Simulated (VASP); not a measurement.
Consider the following.

```yaml
crystal:
  lattice:
    - [1.78587, -3.09322, 0.00000]
    - [1.78587, 3.09322, 0.00000]
    - [0.00000, 0.00000, 5.30428]
  atoms:
    - { symbol: Mn, position: [0.00000, 0.00000, 0.50000], spin: 2.4 }
    - { symbol: Mn, position: [0.00000, 0.00000, 0.00000], spin: 2.4 }
    - { symbol: As, position: [0.33333, 0.66667, 0.25000], spin: -0.1 }
    - { symbol: As, position: [0.66667, 0.33333, 0.75000], spin: -0.1 }
```

Method: PBEsol GGA, VASP's PBE PAW potentials (set 64) (plane waves; VASP 6.6.1). Run with 480 eV cut-off, 18×18×8 Γ-centred mesh, first-order Methfessel-Paxton smearing of 0.10 eV, potentials Mn_pv As.

Each row applies one change to this cell, which was relaxed at other settings and keeps the small stress of the first row; at a fixed cut-off the stress holds a Pulay part, so it need not integrate to ΔE exactly. Stress is in GPa, positive when the cell is compressed.

```csv
change,ΔE (meV/atom),σxx,σyy,σzz,"largest shear component, with its sign (GPa)",largest force (eV/Å),moment (μB)
none,0.0,0.67,0.67,1.18,0.00,0.000,4.79
uniaxial strain of +0.5 % along z,-0.4,0.35,0.35,0.42,0.00,0.000,4.85
uniaxial strain of -0.5 % along z,0.8,1.04,1.04,2.11,0.00,0.000,4.74
uniaxial strain of +1.0 % along z,-0.5,0.06,0.06,-0.24,0.00,0.000,4.92
uniaxial strain of -1.0 % along z,2.1,1.44,1.44,3.16,0.00,0.000,4.69
uniaxial strain of +1.5 % along z,-0.4,-0.24,-0.24,-0.91,0.00,0.000,4.99
uniaxial strain of -1.5 % along z,3.8,1.85,1.85,4.26,0.00,0.000,4.64
uniaxial strain of +2.0 % along z,0.1,-0.56,-0.56,-1.59,0.00,0.000,5.05
uniaxial strain of -2.0 % along z,(withheld),(withheld),(withheld),(withheld),(withheld),(withheld),(withheld)
uniaxial strain of +2.5 % along z,0.9,-0.86,-0.86,-2.19,0.00,0.000,5.11
uniaxial strain of -2.5 % along z,9.0,2.67,2.67,6.64,0.00,0.000,4.54
uniaxial strain of +3.0 % along z,2.0,-1.14,-1.14,-2.67,0.00,0.000,5.18
uniaxial strain of -3.0 % along z,(withheld),(withheld),(withheld),(withheld),(withheld),(withheld),(withheld)
```

Q: What belongs in the gaps?

A: 
- uniaxial strain of -2.0 % along z, ΔE (meV/atom): 6.1
- uniaxial strain of -2.0 % along z, σxx: 2.26
- uniaxial strain of -2.0 % along z, σyy: 2.26
- uniaxial strain of -2.0 % along z, σzz: 5.42
- uniaxial strain of -2.0 % along z, largest shear component, with its sign (GPa): 0.00
- uniaxial strain of -2.0 % along z, largest force (eV/Å): 0.000
- uniaxial strain of -2.0 % along z, moment (μB): 4.59
- uniaxial strain of -3.0 % along z, ΔE (meV/atom): 12.3
- uniaxial strain of -3.0 % along z, σxx: 3.08
- uniaxial strain of -3.0 % along z, σyy: 3.08
- uniaxial strain of -3.0 % along z, σzz: 7.93
- uniaxial strain of -3.0 % along z, largest shear component, with its sign (GPa): 0.00
- uniaxial strain of -3.0 % along z, largest force (eV/Å): 0.000
- uniaxial strain of -3.0 % along z, moment (μB): 4.49

Failed runs are left out, and for metals the shear rows, which the mesh's noise covers.

The compound is MnAs in the NiAs type structure. The spin order is the one that the start imposed; others were not tried in this run.
